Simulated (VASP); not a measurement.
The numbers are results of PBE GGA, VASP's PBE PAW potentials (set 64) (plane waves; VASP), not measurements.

A VASP calculation is set up with these files.

**INCAR**
```
# general
SYSTEM  = MnS
PREC    = Accurate
ENCUT   = 300
LREAL   = F
LASPH   = T

# electronic loop
EDIFF   = 1E-6
NELM    = 100
ALGO    = Normal
LMAXMIX = 4

# smearing
ISMEAR  = -1
SIGMA   = 0.02

# functional
GGA     = PE

# spin
ISPIN   = 2
MAGMOM  = 5.0 -5.0 2*0.0

# ions
ISIF    = 2

# output
LWAVE   = F
LCHARG  = F
LORBIT  = 11
```

File POSCAR:
```
MnS
6.2358960
  0.8164966189   0.4082483095   0.4082483095
  0.4082483095   0.8164966189   0.4082483095
  0.4082483095   0.4082483095   0.8164966189
Mn S
2 2
Cartesian
  0.0003257822   0.0008679359   0.0000832827
  0.8118287078   0.8229248968   0.8140503951
  0.4078302632   0.4041323500   0.4065638769
  1.2295055119   1.2215642658   1.2287923021
```

KPOINTS:
```
Automatic mesh
0
Gamma
6 6 6
0 0 0
```

POTCAR, in this order: Mn_pv S (PBE.64 set). Program: vasp_std.

Output

### OUTCAR
```
 ion  position               nearest neighbor table
   1  0.000  0.001  0.999-   4 2.52   3 2.55   3 2.56   4 2.57   4 2.57   3 2.58
   2  0.489  0.516  0.494-   3 2.48   4 2.49   4 2.51   3 2.55   3 2.57   4 2.61
   3  0.253  0.244  0.250-   2 2.48   1 2.55   2 2.55   1 2.56   2 2.57   1 2.58
   4  0.758  0.739  0.756-   2 2.49   2 2.51   1 2.52   1 2.57   1 2.57   2 2.61
  LATTYP: Found a trigonal (rhomboedric) cell.
 ALAT       =     6.2358962902
 COS(alpha) =     0.8333333333
 Subroutine PRICEL returns:
 Original cell was already a primitive cell.
 Subroutine GETGRP returns: Found  1 space group operations
The static configuration has the point symmetry C_1 .
The dynamic configuration has the point symmetry C_1 .
The overall configuration has the point symmetry C_1 .
 Subroutine INISYM returns: Found  1 space group operations
 Subroutine IBZKPT returns following result:
 Found    112 irreducible k-points:

 Following reciprocal coordinates:
            Coordinates               Weight
  0.000000  0.000000  0.000000      1.000000
  0.166667  0.000000  0.000000      2.000000
  0.000000  0.166667  0.000000      2.000000
  0.000000  0.000000  0.166667      2.000000
  0.333333 -0.000000 -0.000000      2.000000
 -0.000000  0.333333 -0.000000      2.000000
  0.000000  0.000000  0.333333      2.000000
  0.500000 -0.000000 -0.000000      1.000000
 -0.000000  0.500000 -0.000000      1.000000
 -0.000000 -0.000000  0.500000      1.000000
  0.166667  0.166667  0.000000      2.000000
 -0.166667 -0.000000 -0.166667      2.000000
  0.000000  0.166667  0.166667      2.000000
  0.333333  0.166667 -0.000000      2.000000
 -0.333333  0.000000 -0.166667      2.000000
 -0.000000  0.333333  0.166667      2.000000
 -0.166667 -0.333333  0.000000      2.000000
  0.166667 -0.000000  0.333333      2.000000
  0.000000 -0.166667 -0.333333      2.000000
  0.500000  0.166667 -0.000000      2.000000
  0.500000 -0.000000 -0.166667      2.000000
 -0.000000  0.500000  0.166667      2.000000
 -0.166667  0.500000 -0.000000      2.000000
  0.166667 -0.000000  0.500000      2.000000
 -0.000000 -0.166667  0.500000      2.000000
 -0.333333  0.166667  0.000000      2.000000
  0.333333  0.000000 -0.166667      2.000000
 -0.000000 -0.333333  0.166667      2.000000
 -0.166667  0.333333  0.000000      2.000000
  0.166667  0.000000 -0.333333      2.000000
  0.000000 -0.166667  0.333333      2.000000
 -0.166667  0.166667  0.000000      2.000000
  0.166667  0.000000 -0.166667      2.000000
  0.000000 -0.166667  0.166667      2.000000
  0.333333  0.333333 -0.000000      2.000000
 -0.333333  0.000000 -0.333333      2.000000
 -0.000000  0.333333  0.333333      2.000000
  0.500000  0.333333 -0.000000      2.000000
  0.500000 -0.000000 -0.333333      2.000000
 -0.000000  0.500000  0.333333      2.000000
   k-points           NKPTS =    112   k-points in BZ     NKDIM =    112   number of bands    NBANDS=     23
   number of dos      NEDOS =    301   number of ions     NIONS =      4
   total plane-waves  NPLWV =  46656
   dimension x,y,z NGX =    36 NGY =   36 NGZ =   36
   dimension x,y,z NGXF=    72 NGYF=   72 NGZF=   72
   ions per type =               2   2
   PREC   = accura    normal or accurate (medium, high low for compatibility)
   ISTART =      0    job   : 0-new  1-cont  2-samecut
   ICHARG =      2    charge: 1-file 2-atom 10-const
   ISPIN  =      2    spin polarized calculation?
   LNONCOLLINEAR =      F non collinear calculations
   LSORBIT =      F    spin-orbit coupling
   INIWAV =      1    electr: 0-lowe 1-rand  2-diag
   ENCUT  =  300.0 eV  22.05 Ry    4.70 a.u.   8.81  8.81  8.81*2*pi/ulx,y,z
   NELM   =    100;   NELMIN=  2; NELMDL= -5     # of ELM steps
...
```

### OSZICAR
```
       N       E                     dE             d eps       ncg     rms          rms(c)
DAV:   1     0.283455263258E+03    0.28346E+03   -0.16361E+04 12128   0.123E+03
DAV:   2    -0.438986925825E+01   -0.28785E+03   -0.28383E+03 10553   0.391E+02
DAV:   3    -0.298809822608E+02   -0.25491E+02   -0.24971E+02 14182   0.110E+02
DAV:   4    -0.304925324191E+02   -0.61155E+00   -0.61115E+00 12229   0.172E+01
DAV:   5    -0.305039858183E+02   -0.11453E-01   -0.11451E-01 12908   0.263E+00    0.175E+01
DAV:   6    -0.281399008892E+02    0.23641E+01   -0.21459E+01 13715   0.431E+01    0.140E+01
DAV:   7    -0.283893769454E+02   -0.24948E+00   -0.20757E+00 11738   0.146E+01    0.843E+00
DAV:   8    -0.284193764905E+02   -0.30000E-01   -0.32404E-01 14031   0.532E+00    0.375E+00
DAV:   9    -0.284099118098E+02    0.94647E-02   -0.68768E-02 14086   0.262E+00    0.487E-01
DAV:  10    -0.284148755526E+02   -0.49637E-02   -0.69751E-03 12241   0.738E-01    0.266E-01
DAV:  11    -0.284151825438E+02   -0.30699E-03   -0.88353E-04 12730   0.280E-01    0.166E-01
DAV:  12    -0.284152084561E+02   -0.25912E-04   -0.20276E-04 12221   0.131E-01    0.112E-01
DAV:  13    -0.284152466808E+02   -0.38225E-04   -0.70670E-05 12035   0.620E-02    0.454E-02
DAV:  14    -0.284152572950E+02   -0.10614E-04   -0.12022E-05 12401   0.296E-02    0.117E-02
DAV:  15    -0.284152585209E+02   -0.12260E-05   -0.56414E-06 11515   0.143E-02    0.459E-03
DAV:  16    -0.284152588318E+02   -0.31087E-06   -0.33402E-07  6454   0.687E-03
   1 F= -.28415259E+02 E0= -.28415259E+02  d E =-.112992E-07  mag=     0.0000
```

**OUTCAR**
```
------------------------ aborting loop because EDIFF is reached ----------------------------------------
  FORCE on cell =-STRESS in cart. coord.  units (eV):
  Direction    XX          YY          ZZ          XY          YZ          ZX
  --------------------------------------------------------------------------------------
  Total        0.6820285      0.7313139      0.6524252     -0.1093185     -0.1133455     -0.1211657
  in kB       16.5570635     17.7535266     15.8384089     -2.6538395     -2.7515984     -2.9414428
  external PRESSURE =      16.7163330 kB  Pullay stress =       0.0000000 kB
  volume of cell :       66.00
      direct lattice vectors                 reciprocal lattice vectors
     5.091588000  2.545794000  2.545794000     0.294603570 -0.098201190 -0.098201190
     2.545794000  5.091588000  2.545794000    -0.098201190  0.294603570 -0.098201190
     2.545794000  2.545794000  5.091588000    -0.098201190 -0.098201190  0.294603570
 POSITION                                       TOTAL-FORCE (eV/Angst)
 -----------------------------------------------------------------------------------
      2.54783      2.55121      5.09211        -0.010175     -0.034203     -0.009959
      5.06248      5.13167      5.07633         0.084215     -0.092255      0.047152
      2.54319      2.52013      2.53529         0.105803      0.179277      0.121385
      7.66707      7.61755      7.66262        -0.179844     -0.052820     -0.158578
 -----------------------------------------------------------------------------------
    total drift:                                0.000074     -0.000246      0.000568
  FREE ENERGIE OF THE ION-ELECTRON SYSTEM (eV)
  ---------------------------------------------------
  free  energy   TOTEN  =       -28.4152588318 eV

  energy  without entropy=      -28.4152588205  energy(sigma->0) =      -28.41525883

 total charge

# of ion       s       p       d       tot
------------------------------------------
    1        0.219   6.175   4.972  11.366
    2        0.226   6.186   4.977  11.389
    3        1.326   2.432   0.000   3.757
    4        1.325   2.434   0.000   3.759
--------------------------------------------------
tot          3.096  17.226   9.949  30.271

 magnetization (x)

# of ion       s       p       d       tot
------------------------------------------
    1        0.016   0.014   4.088   4.118
    2       -0.018  -0.016  -4.069  -4.103
    3       -0.001  -0.001   0.000  -0.002
    4       -0.001  -0.001   0.000  -0.001
--------------------------------------------------
tot         -0.003  -0.004   0.020   0.013
```
(Selected blocks of OUTCAR.)

OUTCAR:
```
 val. band max:        7.1868643856   @ k =   0.5000   0.5000   0.5000

 cond. band min:       7.7114561477   @ k =  -0.0000   0.5000  -0.0000


 Fermi energy:         7.4355771505

 spin component 1

 k-point     1 :       0.0000    0.0000    0.0000
  band No.  band energies     occupation
      1     -43.0914      1.00000
      2     -43.0883      1.00000
      3     -43.0825      1.00000
      4     -38.6702      1.00000
      5     -38.6684      1.00000
      6     -38.6439      1.00000
      7      -7.4536      1.00000
      8      -5.9496      1.00000
      9       0.2706      1.00000
     10       2.8654      1.00000
     11       2.8698      1.00000
     12       4.3584      1.00000
     13       4.3644      1.00000
     14       4.5311      1.00000
     15       5.4485      1.00000
     16       5.5495      1.00000
     17       5.6115      1.00000
     18       5.7282      1.00000
     19       5.8659      1.00000
     20       8.2286      0.00000
     21       8.2396      0.00000
     22       8.3729      0.00000
     23       9.8816      0.00000

 k-point     2 :       0.1667    0.0000    0.0000
  band No.  band energies     occupation
      1     -43.0931      1.00000
      2     -43.0889      1.00000
      3     -43.0825      1.00000
      4     -38.6724      1.00000
      5     -38.6699      1.00000
      6     -38.6435      1.00000
      7      -7.1801      1.00000
      8      -5.8827      1.00000
      9       0.6527      1.00000
     10       2.5927      1.00000
     11       2.9156      1.00000
     12       3.5011      1.00000
     13       4.1142      1.00000
     14       4.3118      1.00000
     15       4.4896      1.00000
     16       5.1478      1.00000
     17       5.2989      1.00000
     18       5.9971      1.00000
     19       6.5477      1.00000
     20       8.1312      0.00000
     21       8.4266      0.00000
     22       8.5383      0.00000
     23       9.1311      0.00000
...
```

At this cut-off the stress carries a Pulay error, which pulls relaxed volumes low.

The structure is a typed MnS crystal. The cell was not relaxed at this level, atoms are displaced from their ideal sites.
